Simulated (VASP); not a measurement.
Here is the system:

```xyz
3
Lattice="2.3133 1.3356 7.3479 -2.3133 1.3356 7.3479 0.0000 -2.6712 7.3479" Properties=species:S:1:pos:R:3 pbc="T T T"
Pb     0.0000     0.0000     0.0000
I      0.0000     0.0000    16.5624
I      0.0000     0.0000     5.4812
```

These are PBEsol GGA, VASP's PBE PAW potentials (set 64) (plane waves; VASP) values and carry that method's errors. Settings: 300 eV cut-off, 6×6×6 Γ-centred mesh, Fermi-Dirac smearing of 0.050 eV, potentials Pb_d I.

Unless said otherwise, spin-orbit coupling is left out, though it shifts the bands of the heavy elements here.

Question: Give the energies of bands 8 to 17 at the high-symmetry points, in eV from the valence-band maximum.

Answer: 
```json
[
 {"band": "8", "Γ": "-6.72", "T": "-6.63", "H2": "-7.30", "L": "-7.22", "S0": "-7.30", "F": "-7.25"},
 {"band": "9", "Γ": "-0.92", "T": "-1.49", "H2": "-2.59", "L": "-2.75", "S0": "-2.51", "F": "-2.96"},
 {"band": "10", "Γ": "-0.81", "T": "-0.91", "H2": "-2.40", "L": "-1.90", "S0": "-2.49", "F": "-1.78"},
 {"band": "11", "Γ": "-0.81", "T": "-0.91", "H2": "-2.07", "L": "-1.66", "S0": "-2.10", "F": "-1.62"},
 {"band": "12", "Γ": "-0.68", "T": "-0.57", "H2": "-0.96", "L": "-1.22", "S0": "-1.01", "F": "-0.92"},
 {"band": "13", "Γ": "-0.68", "T": "-0.57", "H2": "-0.90", "L": "-0.83", "S0": "-0.88", "F": "-0.62"},
 {"band": "14", "Γ": "-0.63", "T": "-0.01", "H2": "-0.23", "L": "-0.42", "S0": "-0.19", "F": "-0.56"},
 {"band": "15", "Γ": "2.45", "T": "2.28", "H2": "3.55", "L": "3.19", "S0": "3.65", "F": "2.92"},
 {"band": "16", "Γ": "3.31", "T": "3.33", "H2": "4.01", "L": "4.11", "S0": "3.92", "F": "3.83"},
 {"band": "17", "Γ": "3.31", "T": "3.33", "H2": "4.40", "L": "4.38", "S0": "4.41", "F": "4.20"}
]
```

The gap is indirect, 2.28 eV, from the valence maximum at T-H2 at 0.14 to the conduction minimum at T.

The structure comes from a computed database's PbI2 entry (R-3m); how it stands against other phases isn't given here. The cell was not relaxed at this level.
